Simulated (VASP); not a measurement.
# LaGa2 in VASP: single point with PBEsol

Aim: the single point of LaGa2 with PBEsol.

Everything below comes from runs of VASP 6.6.1. Logs are shortened: lines on timing, memory, paths and dates and some standing lists are left out, and cuts for length are marked.

### Step 1. The cell of the first run

The cell holds a slab with vacuum, 6 atoms: a = 4.273 Å, b = 4.380 Å, c = 23.168 Å, α = 90.00°, β = 90.00°, γ = 90.00°.

### Step 2. Single point, PBEsol

Contents of INCAR:

```
ALGO = Normal
DIPOL = 0.5 0.5 0.501
EDIFF = 1E-6
ENCUT = 520
GGA = PS
IDIPOL = 3
ISIF = 2
ISMEAR = 0
LASPH = T
LCHARG = F
LDIPOL = T
LREAL = F
LWAVE = F
NBANDS = 46
NELM = 60
PREC = Accurate
SIGMA = 0.1
```

Contents of KPOINTS:

```
k-points
0
Gamma
  7 7 1
```

Contents of POSCAR:

```
LaGa2
1.0
    4.2731896806      0.0000000000      0.0000000000
    0.0000000000      4.3800531886      0.0000000000
    0.0000000000      0.0000000000     23.1678180309
Ga La
4 2
Direct
    0.0000000000      0.5000000000      0.3668882408
    0.0000000000      0.5000000000      0.4733776482
    0.5000000000      0.5000000000      0.5281368422
    0.5000000000      0.5000000000      0.6359205206
    0.5000000000      0.0000000000      0.4201329445
    0.0000000000      0.0000000000      0.5824797542
```

Potentials or basis: VASP PAW PBE potentials, release 64 (Ga_d, La).

Started as:

```sh
cat potpaw_PBE.64/Ga_d/POTCAR potpaw_PBE.64/La/POTCAR > POTCAR
mpirun -np 1 vasp_std > vasp.out
```

OUTCAR:

```text
EDIFF = 1E-6
   ENCUT = 520
   GGA = PS
   ISIF = 2
   ISMEAR = 0
   LASPH = T
   LREAL = F
   NELM = 60
   PREC = Accurate

 ion  position               nearest neighbor table
   1  0.000  0.500  0.367-   2 2.47   5 3.30   5 3.30   5 3.30   5 3.30
   2  0.000  0.500  0.473-   1 2.47   3 2.48   3 2.48   5 3.30   5 3.30   5 3.30   5 3.30
   3  0.500  0.500  0.528-   2 2.48   2 2.48   4 2.50
   4  0.500  0.500  0.636-   3 2.50   6 3.30   6 3.30   6 3.30   6 3.30
   5  0.500  0.000  0.420-   1 3.30   1 3.30   1 3.30   1 3.30   2 3.30   2 3.30   2 3.30   2 3.30

   6  0.000  0.000  0.582-   4 3.30   4 3.30   4 3.30   4 3.30

  LATTYP: Found a simple orthorhombic cell.
 ALAT       =     4.2731896806
 B/A-ratio  =     1.0250079018
 C/A-ratio  =     5.4216685339

  Lattice vectors:

 A1 = (   4.2731896806,   0.0000000000,   0.0000000000)
 A2 = (   0.0000000000,   4.3800531886,   0.0000000000)
 A3 = (   0.0000000000,   0.0000000000,  23.1678180309)

Analysis of symmetry for initial positions (statically):
=====================================================================
 Subroutine PRICEL returns:
 Original cell was already a primitive cell.

 Routine SETGRP: Setting up the symmetry group for a
 simple orthorhombic supercell.

 Subroutine GETGRP returns: Found  4 space group operations
 (whereof  4 operations were pure point group operations)
 out of a pool of  8 trial point group operations.

The static configuration has the point symmetry C_2v.

Analysis of symmetry for dynamics (positions and initial velocities):
=====================================================================
 Subroutine PRICEL returns:
 Original cell was already a primitive cell.

 Routine SETGRP: Setting up the symmetry group for a
 simple orthorhombic supercell.

 Subroutine GETGRP returns: Found  4 space group operations
 (whereof  4 operations were pure point group operations)
 out of a pool of  8 trial point group operations.

The dynamic configuration has the point symmetry C_2v.

 Subroutine INISYM returns: Found  4 space group operations
 (whereof  4 operations are pure point group operations),
 and found     1 'primitive' translations

----------------------------------------------------------------------------------------

                                     Primitive cell

  volume of cell :     433.6274

  direct lattice vectors                    reciprocal lattice vectors
     4.273189681  0.000000000  0.000000000     0.234017227  0.000000000  0.000000000
     0.000000000  4.380053189  0.000000000     0.000000000  0.228307730  0.000000000
     0.000000000  0.000000000 23.167818031     0.000000000  0.000000000  0.043163322

  length of vectors
     4.273189681  4.380053189 23.167818031     0.234017227  0.228307730  0.043163322

  position of ions in fractional coordinates (direct lattice)
     0.000000000  0.500000000  0.366888241
     0.000000000  0.500000000  0.473377648
     0.500000000  0.500000000  0.528136842
     0.500000000  0.500000000  0.635920521
     0.500000000  0.000000000  0.420132944
     0.000000000  0.000000000  0.582479754

  ion indices of the primitive-cell ions
   primitive index   ion index
                 1           1
                 2           2
                 3           3
                 4           4
                 5           5
                 6           6

----------------------------------------------------------------------------------------

 KPOINTS: k-points

Automatic generation of k-mesh.
 Grid dimensions read from file:
 generate k-points for:    7    7    1

 Generating k-lattice:

  Cartesian coordinates                     Fractional coordinates (reciprocal lattice)
     0.033431032  0.000000000  0.000000000     0.142857143  0.000000000  0.000000000
     0.000000000  0.032615390  0.000000000     0.000000000  0.142857143  0.000000000
     0.000000000  0.000000000  0.043163322     0.000000000  0.000000000  1.000000000

  Length of vectors
     0.033431032  0.032615390  0.043163322

  Shift w.r.t. Gamma in fractional coordinates (k-lattice)
     0.000000000  0.000000000  0.000000000

 Subroutine IBZKPT returns following result:
 ===========================================

 Found     16 irreducible k-points:

 Following reciprocal coordinates:
            Coordinates               Weight
  0.000000  0.000000  0.000000      1.000000
  0.142857  0.000000  0.000000      2.000000
  0.285714  0.000000  0.000000      2.000000
  0.428571  0.000000  0.000000      2.000000
  0.000000  0.142857  0.000000      2.000000
  0.142857  0.142857  0.000000      4.000000
[... 8 lines left out ...]
  0.285714  0.428571  0.000000      4.000000
  0.428571  0.428571  0.000000      4.000000
   k-points           NKPTS =     16   k-points in BZ     NKDIM =     16   number of bands    NBANDS=     46
   number of dos      NEDOS =    301   number of ions     NIONS =      6
   total plane-waves  NPLWV = 207360
   dimension x,y,z NGX =    32 NGY =   36 NGZ =  180
   dimension x,y,z NGXF=    64 NGYF=   72 NGZF=  360
   ions per type =               4   2
   NGX,Y,Z   is equivalent  to a cutoff of  12.45, 13.66, 12.92 a.u.
   NGXF,Y,Z  is equivalent  to a cutoff of  24.90, 27.33, 25.83 a.u.
 SYSTEM =  unknown system
   PREC   = accura    normal or accurate (medium, high low for compatibility)
   ISTART =      0    job   : 0-new  1-cont  2-samecut
   ICHARG =      2    charge: 1-file 2-atom 10-const
   ISPIN  =      1    spin polarized calculation?
   LNONCOLLINEAR =      F non collinear calculations
   LSORBIT =      F    spin-orbit coupling
   LASPH  =      T    aspherical Exc in radial PAW
   ENCUT  =  520.0 eV  38.22 Ry    6.18 a.u.   7.95  8.14 43.08*2*pi/ulx,y,z
   NELM   =     60;   NELMIN=  2; NELMDL= -5     # of ELM steps
   EDIFF  = 0.1E-05   stopping-criterion for ELM
   LREAL  =      F    real-space projection
   EDIFFG = 0.1E-04   stopping-criterion for IOM
   NSW    =      0    number of steps for IOM
   IBRION =     -1    ionic relax: 0-MD 1-quasi-New 2-CG
   NFREE  =      0    steps in history (QN), initial steepest desc. (CG)
   ISIF   =      2    stress and relaxation
   ISYM   =      2    0-nonsym 1-usesym 2-fastsym
   POTIM  = 0.5000    time-step for ionic-motion
   TEBEG  =    0.0;   TEEND  =   0.0 temperature during run
   PSTRESS=    0.0 pullay stress
   NELECT =      74.0000    total number of electrons
   NUPDOWN=      -1.0000    fix difference up-down
   EMIN   =  10.00;   EMAX   =-10.00  energy-range for DOS
   EFERMI =   0.00;   METHOD = LEGACY
   ISMEAR =     0;   SIGMA  =   0.10  broadening in eV -4-tet -1-fermi 0-gaus
   EFERMI_NEDOS =   21; number of points for ismear=-14 and -15
   IALGO  =     38    algorithm
   IMIX   =      4    mixing-type and parameters
     AMIX     =   0.40;   BMIX     =  1.00
     AMIX_MAG =   1.60;   BMIX_MAG =  1.00
  volume/ion in A,a.u.               =      72.27       487.71
  Fermi-wavevector in a.u.,A,eV,Ry     =   0.908057  1.715979 11.218925  0.824568
  Thomas-Fermi vector in A             =   2.031938
   LORBIT       =      0    0 simple, 1 ext, 2 COOP (PROOUT), +10 PAW based schemes
   GGA     = PS    functional components
   LHFCALC =     F    Hartree Fock is set to
   AEXX    =    0.0000 exact exchange contribution
   IVDW    =     0    specifies the selected vdW correction
   LEPSILON=     F    determine dielectric tensor
   LRPA    =     F    only Hartree local field effects (RPA)
 non-spin polarized calculation
 Gauss-broadening in eV      SIGMA  =   0.10
  energy-cutoff  :      520.00
  volume of cell :      433.63
 maximum number of plane-waves:     11735
 NGX is ok and might be reduce to    32
   NGX = 15   NGY = 17   NGZ = 87

 dipolmoment           0.000000      0.000000      0.040812 electrons x Angstroem

 number of electron      74.0000009 magnetization

 dipolmoment           0.000000      0.000000     -0.002079 electrons x Angstroem

 Free energy of the ion-electron system (eV)
  ---------------------------------------------------
  ext. energy  EPLUGINS =         0.00000000
  ---------------------------------------------------
  free energy    TOTEN  =       -24.80476240 eV

  energy without entropy =      -24.76807018  energy(sigma->0) =      -24.78641629

 E-fermi :  -0.7891     XC(G=0):  -4.2708

 val. band max:       -0.7902139700   @ k =   0.0000   0.0000   0.0000
 cond. band min:      -0.7863732555   @ k =   0.2857   0.1429   0.0000
 fundamental gap:      0.0038407145
 Fermi energy:        -0.7891011102

 k-point     1 :       0.0000    0.0000    0.0000
  band No.  band energies     occupation
      1     -33.4639      2.00000
      2     -33.4433      2.00000
      3     -17.3464      2.00000
      4     -17.1611      2.00000
      5     -17.0891      2.00000
      6     -17.0761      2.00000
[... 38 lines left out ...]
     45       1.1955      0.00000
     46       1.2606      0.00000

 k-point     2 :       0.1429    0.0000    0.0000
  band No.  band energies     occupation
      1     -33.4609      2.00000
      2     -33.4410      2.00000
      3     -17.3321      2.00000
      4     -17.1700      2.00000
      5     -17.0865      2.00000
      6     -17.0744      2.00000
[... 38 lines left out ...]
     45       1.1356      0.00000
     46       1.2628      0.00000

 k-point     3 :       0.2857    0.0000    0.0000
  band No.  band energies     occupation
      1     -33.4541      2.00000
      2     -33.4358      2.00000
      3     -17.3053      2.00000
      4     -17.2315      2.00000
      5     -17.1525      2.00000
      6     -17.1278      2.00000
[... 38 lines left out ...]
     45       1.1948      0.00000
     46       1.3051      0.00000

 k-point     4 :       0.4286    0.0000    0.0000
  band No.  band energies     occupation
      1     -33.4486      2.00000
      2     -33.4316      2.00000
      3     -17.3206      2.00000
      4     -17.3117      2.00000
      5     -17.1865      2.00000
      6     -17.1577      2.00000
[... 528 lines left out ...]
     45       1.2057      0.00000
     46       1.2372      0.00000

 k-point    15 :       0.2857    0.4286    0.0000
  band No.  band energies     occupation
      1     -33.4440      2.00000
      2     -33.4257      2.00000
      3     -17.3117      2.00000
      4     -17.2740      2.00000
      5     -17.2655      2.00000
      6     -17.1967      2.00000
[... 38 lines left out ...]
     45       1.2596      0.00000
     46       1.2891      0.00000

 k-point    16 :       0.4286    0.4286    0.0000
  band No.  band energies     occupation
      1     -33.4388      2.00000
      2     -33.4218      2.00000
      3     -17.2809      2.00000
      4     -17.2685      2.00000
      5     -17.2637      2.00000
      6     -17.2625      2.00000
[... 38 lines left out ...]
     45       1.2948      0.00000
     46       1.3178      0.00000

------------------------ aborting loop because EDIFF is reached ----------------------------------------

 vacuum level on the upper side and lower side of the slab       (xc-potential included)        -0.151        -0.133

  FORCE on cell =-STRESS in cart. coord.  units (eV):
  Direction    XX          YY          ZZ          XY          YZ          ZX
  --------------------------------------------------------------------------------------
  -------------------------------------------------------------------------------------
  Total       -4.3010786     -3.2246479      0.4193075      0.0000000      0.0000000      0.0000000
  in kB      -15.8917334    -11.9145101      1.5492680      0.0000000      0.0000000      0.0000000
  external PRESSURE =      -8.7523252 kB  Pullay stress =       0.0000000 kB

 VOLUME and BASIS-vectors are now :
 -----------------------------------------------------------------------------
  energy-cutoff  :      520.00
  volume of cell :      433.63
      direct lattice vectors                 reciprocal lattice vectors
     4.273189681  0.000000000  0.000000000     0.234017227  0.000000000  0.000000000
     0.000000000  4.380053189  0.000000000     0.000000000  0.228307730  0.000000000
     0.000000000  0.000000000 23.167818031     0.000000000  0.000000000  0.043163322

 POSITION                                       TOTAL-FORCE (eV/Angst)
 -----------------------------------------------------------------------------------
      0.00000      2.19003      8.50000         0.000000      0.000000     -0.146736
      0.00000      2.19003     10.96713         0.000000      0.000000      0.176958
      2.13659      2.19003     12.23578         0.000000      0.000000     -0.001941
      2.13659      2.19003     14.73289         0.000000      0.000000      0.017036
      2.13659      0.00000      9.73356         0.000000      0.000000     -0.033614
      0.00000      0.00000     13.49478         0.000000      0.000000     -0.011704
 -----------------------------------------------------------------------------------
    total drift:                                0.000000      0.000000     -0.000025

  FREE ENERGIE OF THE ION-ELECTRON SYSTEM (eV)
  ---------------------------------------------------
  free  energy   TOTEN  =       -24.8047624032 eV

  energy  without entropy=      -24.7680701801  energy(sigma->0) =      -24.78641629

 vacuum level on the upper side and lower side of the slab         3.617         3.635
```

Wall time 25 min (1 thread of Intel Xeon 8259CL, shared host); peak memory 0.67 GiB.

Results:

```yaml
Free_energy: -24.8048 eV
Largest_force: 0.177 eV/Å
Band_gap_on_the_k_mesh: zero (bands 37 and 38 overlap by 0.61 eV)
```

Forces on the atoms (eV/Å):
```
Ga   0.000  0.000 -0.147
Ga   0.000  0.000  0.177
Ga   0.000  0.000 -0.002
Ga   0.000  0.000  0.017
La   0.000  0.000 -0.034
La   0.000  0.000 -0.012
```

Caveat: the PAW data sets were made with another functional, which shifts forces and pressure a little; spin-orbit coupling is left out, which moves the levels of the heavy elements.
